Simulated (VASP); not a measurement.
Calculation: PBEsol GGA, VASP's PBE PAW potentials (set 64) (plane waves; VASP).

VASP ran on this input.

**POSCAR**
```
BeO
1
    1.3475550313    -2.3340341878     0.0000000000
    1.3475550313     2.3340341878     0.0000000000
    0.0000000000     0.0000000000     4.3750920580
Be O
2 2
Direct
  0.6666670000   0.3333330000   0.5000633700
  0.3333330000   0.6666670000   0.0000633700
  0.6666670000   0.3333330000   0.8779366300
  0.3333330000   0.6666670000   0.3779366300
```

**KPOINTS**
```
kpoints
0
gamma
  9 9 5
0 0 0
```

### INCAR
```
ALGO = Normal
EDIFF = 1E-7
EDIFFG = -0.01
ENCUT = 520
GGA = PS
IBRION = 2
ISIF = 4
ISMEAR = 0
LASPH = .True.
LCHARG = .False.
LREAL = .False.
LWAVE = .False.
NELM = 100
NSW = 30
PREC = Accurate
SIGMA = 0.05
SYSTEM = BeO
```

POTCAR, in this order: Be O (PBE.64 set). Program: vasp_std.

### Question
What will the output report for the number of irreducible k-points (NKPTS), largest plane-wave count, number of space-group operations, FFT grid (NGX, NGY, NGZ)?

### Answer

| Property | Result |
|---|---|
| number of irreducible k-points (NKPTS) | 36 |
| largest plane-wave count | 762 |
| number of space-group operations | 12 |
| FFT grid (NGX, NGY, NGZ) | 20 × 20 × 36 |

The compound is BeO in the wurtzite structure. It was relaxed first.
